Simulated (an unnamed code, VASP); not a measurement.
# Li (linear Li chain) in two plane-wave programs

Aim: how closely do two programs agree when they are given the same cell, functional and k mesh? The structure shown is the end of the unnamed-code relaxation below.

Main program and level: unnamed code; plane waves, with VASP 6.6.1 beside it; PBE and PBEsol.

## Step 1: Set-up

The cell holds 1 atom: 1 Li. Cell: a = 7.500 Å, b = 7.500 Å, c = 3.011 Å, α = 90.0°, β = 90.0°, γ = 90.0°. Vacuum lies along a and b. The structure's axis is c.

## Step 2: unnamed code: relaxation, PBE

The unnamed code runs on its default PAW (the set named soft_2) files.

This run makes the geometry at which the two programs are then compared.

The input, input.yaml:

```yaml
crystal:
  lattice:
    - [7.5, 0.0, 0.0]
    - [0.0, 7.5, 0.0]
    - [0.0, 0.0, 2.3808]
  atoms:
    - { symbol: Li, position: [0.5, 0.5, 0.0] }
kpoints:
  mp_grid: { grid: [1, 1, 34] }
scf:
  occupations: { method: fermi_dirac, width: 0.05 }
hamiltonian:
  xc: pbe
relax:
  cell: { fix: [a, b, alpha, beta, gamma] }
  max_steps: 60
```

Launch:

```sh
dft run input.yaml --threads 4 --pin off --max-ram 8192MiB --backend cpu --events-out ev --progress --plain --runs-dir out
```

Numbers of over 12 decimals in the logs are rounded to 6 here.

Log:

```text
Engine: dft, aarch64-unknown-linux-gnu
Pseudopotentials: kind: paw
Pseudopotential: Li, paw, valence charge 3, recommended cutoff 420 eV (normal), Li.paw
Functional definition: PBE
  parameter kappa = 0.804
  parameter beta = 0.066725
  exchange = pbe_x(kappa = kappa, mu = beta*pi^2/3)
  correlation = pbe_c(beta = beta)
Crystal: 1 atoms, lattice volume = 133.920 Å³
Basis set: ecut = 420 eV, 2599 PW (Γ), exchange–correlation on 108×108×32 points (8 copies of the dense FFT grid, shifted against one another)
Bands: 6, of which v1, the nominal top of the filled ones, is band 2 counted from 1 (1 counted from 0)
Symmetry: 16 space group operations
Space group: P4/mmm (ITA 123), of the structure as read, at distance tolerance 5.1e-5 Å
k-points: 18 of 34
Non-local potential: Li, projectors of the file, l = 0: 3, l = 1: 2, l = 2: 1
PAW form: soft (Blöchl's): semilocal exchange-correlation on the pseudo side does not see the compensation charge
PAW one-centre angular grid: Li, 110 points (default); XC on 64 Gauss nodes
Initial density: superposition of atomic densities (neutral atoms: chi_scale 0, normalization atom), corrected by the library's trained network
Initial wavefunctions: pseudopotential atomic-orbital guess
Functional: x = pbe(κ = 0.804, μ = 0.219515), c = pbe(β = 0.066725)
SCF iter   1: F=—  HF=-203.494916 eV  |F-HF|=—  |Δ(HF+E_count)|=         —  Δρ=1.43e-3  dr2=1.07e-2  ethr=1.77e-3  ⟨swp⟩=4.8  Hψ=883  notcnv=0
preconditioner: auto → none  [insulator: Δε(μ)=0.244 eV  Ē_g=4.617 eV  σ=0.050 eV  W_gap=0.84  n_scr=8 (ndim 8)  ℏωp=3.2 eV  f_vac=0.431  D(μ)=0.35/eV (n_scr^D=0)  ε∞_Penn≈1.5]
SCF iter   2: F=—  HF=-203.492897 eV  |F-HF|=—  |Δ(HF+E_count)|=   2.02e-3  Δρ=5.66e-4  dr2=1.40e-3  ethr=3.55e-4  ⟨swp⟩=2.0  Hψ=307  notcnv=0  defer=3
SCF iter   3: F=—  HF=-203.492867 eV  |F-HF|=—  |Δ(HF+E_count)|=   2.98e-5  Δρ=6.36e-5  dr2=5.37e-6  ethr=4.66e-5  ⟨swp⟩=2.5  Hψ=138  notcnv=0  defer=3
SCF iter   4: F=—  HF=-203.492904 eV  |F-HF|=—  |Δ(HF+E_count)|=   3.68e-5  Δρ=5.14e-6  dr2=1.29e-7  ethr=1.79e-7  ⟨swp⟩=2.3  Hψ=128  notcnv=0  defer=3
iter 5 did not close the SCF: its close was put off for the readings that it lacked (scf_convergence_deferred on its scf_iter line)
SCF iter   5: F=-203.492904 eV  HF=-203.492904 eV  |F-HF|=2.57e-9  |Δ(HF+E_count)|=   2.84e-8  Δρ=6.83e-7  dr2=1.34e-9  ethr=4.31e-9  ⟨swp⟩=2.0  Hψ=124  notcnv=0  defer=3
SCF iter   6: F=-203.492904 eV  HF=-203.492904 eV  |F-HF|=9.38e-11  |Δ(HF+E_count)|=   3.22e-9  Δρ=8.42e-8  dr2=2.28e-11  ethr=4.46e-11  ⟨swp⟩=1.2  Hψ=293  notcnv=0
SCF 1 converged in 6 iterations: F = -203.492904 eV  dr2 = 2.28e-11
  greatest PAW one-centre occupation: 1.000 electrons in one spin orbital (limit 2), on the Li atom at site 0 (counted from 0), in its partial waves of l = 0
relax step   1: F+E_penalty+E_count = -203.49290404 eV  Δ(F+E_penalty+E_count) = +0.000e0 eV  max|allowed force component| = 0.000e0 eV/Å  Δτ_max = 0.0000 Å  P = +0.635 GPa  Ω = 133.920 Å³  fix = [a, b, alpha, beta, gamma]  reactions: a -0.333, b -0.333 GPa  (6 SCF iters, dr2 threshold 1.00e-7 eV, accepted)
[...]
relax step   2: F+E_penalty+E_count = -203.58248783 eV  Δ(F+E_penalty+E_count) = -8.958e-2 eV  max|allowed force component| = 0.000e0 eV/Å  Δτ_max = 0.0000 Å  P = +0.400 GPa  Ω = 140.449 Å³  energy of the carried Pulay correction = -4.031e-6 eV  fix = [a, b, alpha, beta, gamma]  reactions: a -0.327, b -0.327 GPa  (4 SCF iters, dr2 threshold 1.00e-7 eV, accepted)
[...]
relax step   5: F+E_penalty+E_count = -203.71297536 eV  Δ(F+E_penalty+E_count) = -2.543e-2 eV  max|allowed force component| = 0.000e0 eV/Å  Δτ_max = 0.0000 Å  P = -0.068 GPa  Ω = 160.160 Å³  energy of the carried Pulay correction = -1.526e-5 eV  fix = [a, b, alpha, beta, gamma]  reactions: a -0.313, b -0.313 GPa  (4 SCF iters, dr2 threshold 1.00e-7 eV, accepted)
[...]
relax step   6: F+E_penalty+E_count = -203.72376648 eV  Δ(F+E_penalty+E_count) = -1.079e-2 eV  max|allowed force component| = 0.000e0 eV/Å  Δτ_max = 0.0000 Å  P = -0.172 GPa  Ω = 166.856 Å³  energy of the carried Pulay correction = -1.880e-5 eV  fix = [a, b, alpha, beta, gamma]  reactions: a -0.311, b -0.311 GPa  (4 SCF iters, dr2 threshold 1.00e-7 eV, accepted)
[...]
relax step   7: F+E_penalty+E_count = -203.72456998 eV  Δ(F+E_penalty+E_count) = -8.035e-4 eV  max|allowed force component| = 0.000e0 eV/Å  Δτ_max = 0.0000 Å  P = -0.201 GPa  Ω = 168.956 Å³  energy of the carried Pulay correction = -1.988e-5 eV  fix = [a, b, alpha, beta, gamma]  reactions: a -0.310, b -0.310 GPa  (4 SCF iters, dr2 threshold 2.78e-8 eV, accepted)
[...]
relax step   8: F+E_penalty+E_count = -203.72459522 eV  Δ(F+E_penalty+E_count) = -2.524e-5 eV  max|allowed force component| = 0.000e0 eV/Å  Δτ_max = 0.0000 Å  P = -0.207 GPa  Ω = 169.391 Å³  energy of the carried Pulay correction = -2.010e-5 eV  fix = [a, b, alpha, beta, gamma]  reactions: a -0.310, b -0.310 GPa  (5 SCF iters, accepted)
[...]
relax step   9: F+E_penalty+E_count = -203.72650543 eV  Δ(F+E_penalty+E_count) = -1.910e-3 eV  max|allowed force component| = 0.000e0 eV/Å  Δτ_max = 0.0000 Å  P = -0.192 GPa  Ω = 169.391 Å³  fix = [a, b, alpha, beta, gamma]  reactions: a -0.307, b -0.307 GPa  stress off target by 3.83e-2 GPa on what of the cell is left free  SCF on the basis re-selected at this cell (its energy is not comparable with the rows above)  (8 SCF iters)
basis re-selected at this cell: Δ(F+E_penalty+E_count) = -1.910e-3 eV, ΔP = +0.015 GPa vs the last step (what re-selecting the basis moved, of the pressure what is left beyond the Pulay correction that the steps carried, after the strain that the cell walked since its last selection, with what the two solves' SCF thresholds leave and, on support functions, any second-order correction that the steps lacked; it is no measure of the basis error at this ecutwfc). The dense FFT grid was sized anew with the basis: this SCF ran on 54×54×24 points, the steps before it on 54×54×16, so part of this shift can come from that change (see relax.cell in the input reference). [rest of the remark cut]
SCF converged after 8 iterations
Free energy (F): -203.726505 eV
Harris-Foulkes:  -203.726505 eV  (|F-HF|=1.05e-12)
Internal energy: -203.720980 eV  (E = F + TS)
E sigma→0 (E₀):  -203.723743 eV
Entropy (-TS):   -0.005525 eV (-5.525 meV/atom)
Fermi energy:    -2.792256 eV
--- Per-component energies (eV) ---
  E_band       = -104.869572
  E_kinetic    = 19.477055
  E_local      = -208.974582  (includes V_loc(G=0)·N_el)
  E_nonlocal   = -33.299715
  E_hartree    = 70.705071
  E_xc         = -8.558186
  E_vxc        = -10.964655  (∫ρ·V_xc dr)
  E_paw        = -20.951907  (= ΣΔE_a)
  E_vpaw       = -12.517819  (= ΣTr[D̂ρ^β])
  E_aug_tail   = 0.000010  (compensation charges beyond the density's cutoff)
  E_ewald      = -22.118726
  E_smearing   = -0.005525  (= −TS)
  E_closure    = 0.000000  (closes the sum)
  Σ components = -203.726505   (vs F -203.726505, Δ=0.00e0)
--- Forces (eV/Å), atoms counted from 1 ---
  atom   1  Li     0.00000000     0.00000000     0.00000000
  max |Σ_I F_I| component: 3.16e-30 eV/Å
--- Stress (GPa, compression-positive) ---
       -0.306692       0.000000       0.000000
        0.000000      -0.306692       0.000000
        0.000000       0.000000       0.038327
  P = ⅓ Tr σ = -0.1917 GPa (-1.917 kbar)
--- Relaxed structure (8 steps of the walk, 8 accepted, 1 SCFs on fresh bases) ---
  F+E_penalty+E_count = -203.72650543 eV   max|allowed force component| = 0.000e0 eV/Å   (the final SCF, on the basis selected at the relaxed cell)
  cell:  # Å, volume = 169.3912 Å³
    - [7.5, 0.0, 0.0]
    - [0.0, 7.5, 0.0]
    - [0.0, 0.0, 3.011398]
  atoms:
    - { symbol: Li, position: [0.5, 0.5, 0.0] }
```

Elapsed: 2.6 s, on 4 threads of Arm Neoverse V1, shared host.

In the SCF lines HF is the Harris–Foulkes energy and dr2 the Hartree energy of the density residual, in eV; the loop may stop once dr2 is under the threshold and the program's other checks hold. Hψ counts applications of the Hamiltonian.

## Step 3: VASP: single point, PBE, pair 1

The same cell, functional, mesh and smearing now go to VASP, with its own data sets.

Lines of VASP's logs that name or quote its potential files are left out.

The input, INCAR:

```
SYSTEM = Li
PREC = Accurate
ENCUT = 750
EDIFF = 1E-06
NELM = 120
ISMEAR = -1
SIGMA = 0.05
LREAL = .FALSE.
ALGO = Normal
GGA = PE
NBANDS = 7
LORBIT = 11
LWAVE = .FALSE.
LCHARG = .FALSE.
ISIF = 2
LASPH = .TRUE.
GGA_COMPAT = .FALSE.
```

The input, POSCAR:

```
Li
1.0
    7.5000000000      0.0000000000      0.0000000000
    0.0000000000      7.5000000000      0.0000000000
    0.0000000000      0.0000000000      3.0113982627
Li
1
Direct
    0.5000000000      0.5000000000      0.0000000000
```

The input, KPOINTS:

```
Automatic mesh
0
Gamma
1 1 34
0 0 0
```

Potentials, in the order of the species: Li_sv (PBE family, release 64).

Launch:

```sh
mpirun -np 1 vasp_std
```

Log:

```text
[banner, memory and clock lines left out]
running    1 mpi-ranks, on    1 nodes
 distrk:  each k-point on    1 cores,    1 groups
 distr:  one band on    1 cores,    1 groups

 POSCAR found type information on POSCAR Li
 POSCAR found :  1 types and       1 ions
 LDA part: xc-table for (Slater+PW92), standard interpolation
 POSCAR, INCAR and KPOINTS ok, starting setup
 FFT: planning ... GRIDC
 FFT: planning ... GRID_SOFT
 FFT: planning ... GRID
 WAVECAR not read
 entering main loop
       N       E                     dE             d eps       ncg     rms          rms(c)
DAV:   1     0.398268249722E+01    0.39827E+01   -0.15366E+03   252   0.258E+02
DAV:   2     0.106837080185E+01   -0.29143E+01   -0.29102E+01   329   0.285E+01
DAV:   3    -0.863770390517E+00   -0.19321E+01   -0.19241E+01   490   0.242E+01
DAV:   4    -0.936164156307E+00   -0.72394E-01   -0.72388E-01   266   0.637E+00
DAV:   5    -0.938969220395E+00   -0.28051E-02   -0.28050E-02   427   0.114E+00    0.306E-01
DAV:   6    -0.942316179310E+00   -0.33470E-02   -0.13440E-03   266   0.177E-01    0.209E-01
DAV:   7    -0.943632367633E+00   -0.13162E-02   -0.80748E-03   357   0.289E-01    0.524E-02
DAV:   8    -0.943932493865E+00   -0.30013E-03   -0.78837E-04   322   0.929E-02    0.143E-02
DAV:   9    -0.943949166789E+00   -0.16673E-04   -0.26219E-05   371   0.228E-02    0.841E-03
DAV:  10    -0.944002576381E+00   -0.53410E-04   -0.21155E-05   336   0.137E-02    0.485E-03
DAV:  11    -0.944067022054E+00   -0.64446E-04   -0.86259E-05   357   0.239E-02    0.272E-03
DAV:  12    -0.944074690305E+00   -0.76683E-05   -0.11660E-05   308   0.125E-02    0.655E-04
DAV:  13    -0.944075316729E+00   -0.62642E-06   -0.12384E-06   343   0.402E-03
   1 F= -.94407532E+00 E0= -.94131024E+00  d E =-.553015E-02
```

Hardware: 1 MPI rank of AMD EPYC 9R45 (Zen 5), shared host.

Parts of OUTCAR (step 3):

```text
ion  position               nearest neighbor table
   1  0.500  0.500  0.000-

  LATTYP: Found a simple tetragonal cell.
 ALAT       =     7.5000000000
 C/A-ratio  =     0.4015197684

 Subroutine GETGRP returns: Found 16 space group operations
 (whereof 16 operations were pure point group operations)

The static configuration has the point symmetry D_4h.

 Found     18 irreducible k-points:

   k-points           NKPTS =     18   k-points in BZ     NKDIM =     18   number of bands    NBANDS=      7

   dimension x,y,z NGX =    70 NGY =   70 NGZ =   28
   dimension x,y,z NGXF=   140 NGYF=  140 NGZF=   56

   ENCUT  =  750.0 eV  55.12 Ry    7.42 a.u.  16.75 16.75  6.72*2*pi/ulx,y,z

   NELECT =       3.0000    total number of electrons

 k-points in reciprocal lattice and weights: Automatic mesh
   0.00000000  0.00000000  0.00000000       0.029
   0.00000000  0.00000000  0.02941176       0.059
   0.00000000  0.00000000  0.05882353       0.059
   0.00000000  0.00000000  0.08823529       0.059
   0.00000000  0.00000000  0.11764706       0.059
   0.00000000  0.00000000  0.14705882       0.059
   0.00000000  0.00000000  0.17647059       0.059
   0.00000000  0.00000000  0.20588235       0.059
   0.00000000  0.00000000  0.23529412       0.059
[...]
0.00000000  0.00000000  0.47058824       0.059
   0.00000000  0.00000000  0.50000000       0.029

 average (electrostatic) potential at core
       1 -69.9584

 E-fermi :  -2.8397

 k-point     1 :       0.0000    0.0000    0.0000
  band No.  band energies     occupation
      1     -50.8445      2.00000
      2      -3.6014      2.00000
      3      -1.0631      0.00000
      4      -1.0631      0.00000
      5       0.3612      0.00000
      6       0.9827      0.00000
      7       2.9503      0.00000

 k-point     2 :       0.0000    0.0000    0.0294
  band No.  band energies     occupation
      1     -50.8444      2.00000
      2      -3.5905      2.00000
      3      -1.0490      0.00000
      4      -1.0490      0.00000
      5       0.3727      0.00000
      6       0.9970      0.00000
      7       2.9646      0.00000

 k-point     3 :       0.0000    0.0000    0.0588
  band No.  band energies     occupation
      1     -50.8443      2.00000
      2      -3.5579      2.00000
      3      -1.0068      0.00000
      4      -1.0068      0.00000
      5       0.4072      0.00000
      6       1.0401      0.00000
      7       3.0076      0.00000

  Total       -0.3422463     -0.3422463      0.0254649      0.0000000      0.0000000      0.0000000
  in kB       -3.2371191     -3.2371191      0.2408582      0.0000000      0.0000000      0.0000000
  external PRESSURE =      -2.0777933 kB  Pullay stress =       0.0000000 kB

  energy-cutoff  :      750.00
  volume of cell :      169.39
      direct lattice vectors                 reciprocal lattice vectors
     7.500000000  0.000000000  0.000000000     0.133333333  0.000000000  0.000000000
     0.000000000  7.500000000  0.000000000     0.000000000  0.133333333  0.000000000
     0.000000000  0.000000000  3.011398263     0.000000000  0.000000000  0.332071653

 POSITION                                       TOTAL-FORCE (eV/Angst)
 -----------------------------------------------------------------------------------
      3.75000      3.75000      0.00000         0.000000      0.000000      0.000000
 -----------------------------------------------------------------------------------
    total drift:                                0.000000      0.000000      0.000000

  FREE ENERGIE OF THE ION-ELECTRON SYSTEM (eV)
  ---------------------------------------------------
  free  energy   TOTEN  =        -0.9440753167 eV

  energy  without entropy=       -0.9385451690  energy(sigma->0) =       -0.94131024

 total charge
# of ion       s       p       d       tot
------------------------------------------
    1        2.040   0.007   0.000   2.047

[... 3 further parts left out ...]
```

## Step 4: Differences

Known differences besides the potentials themselves: the cutoff is 420 eV in the unnamed code and 750 eV in VASP; the unnamed code's pressure holds a Pulay correction, VASP's none. Total energies have different zeros and are not compared.

Compared:

| quantity | unnamed code | VASP | difference |
| --- | --- | --- | --- |
| pressure (GPa) | -0.19 | -0.21 | +0.02 |

## Step 5: unnamed code: relaxation, PBE

This run makes the geometry at which the two programs are then compared.

The structure compared here is the end of the unnamed-code relaxation.

input.yaml, as its differences from that of step 2:

```diff
@@ -6,3 +6,5 @@
   atoms:
-    - { symbol: Li, position: [0.5, 0.5, 0.0] }
+    - { symbol: Li, position: [0.5, 0.5, 0.0], spin: 0.5 }
+magnetization:
+  spin_polarized: true
 kpoints:
```

Launch:

```sh
dft run input.yaml --threads 4 --pin off --max-ram 8192MiB --backend cpu --events-out ev --progress --plain --runs-dir out
```

Log:

```text
[...]
Crystal: 1 atoms, lattice volume = 133.920 Å³
Basis set: ecut = 420 eV, 2599 PW (Γ), exchange–correlation on 108×108×32 points (8 copies of the dense FFT grid, shifted against one another)
Bands: 6, of which v1, the nominal top of the filled ones, is band 2 counted from 1 (1 counted from 0)
Symmetry: 16 space group operations
[...]
-0.306693       0.000000       0.000000
        0.000000      -0.306693       0.000000
        0.000000       0.000000       0.038293
  P = ⅓ Tr σ = -0.1917 GPa (-1.917 kbar)
--- Relaxed structure (8 steps of the walk, 8 accepted, 1 SCFs on fresh bases) ---
[...]
cell:  # Å, volume = 169.3921 Å³
    - [7.5, 0.0, 0.0]
    - [0.0, 7.5, 0.0]
    - [0.0, 0.0, 3.011415]
  atoms:
    - { symbol: Li, position: [0.5, 0.5, 0.0] }
[key lines of the parts left out:]
SCF converged after 15 iterations
Magnetization: -0.0000 μB (1.5000 up, 1.5000 down)
Free energy (F): -203.726506 eV
Fermi energy:    -2.792256 eV
```

The job ended after 7.7 s (4 threads of Arm Neoverse V1, shared host).

(Continued in part 2 of 2.)

[Lines on the potential files, build, host, timing and source positions are cut from VASP's logs without a mark.]

[Logs are printed without paths, hosts, clocks, repeated set-up lines and the standing remarks that a program may print on its own settings, such as how far it seeks lower states.]

[Hosts, paths, dates, database ids (printed as entryN), source tags and the programs' standing remarks are cut or masked in the printed files.]

[VASP runs that did not converge can be left out without a line of their own.]
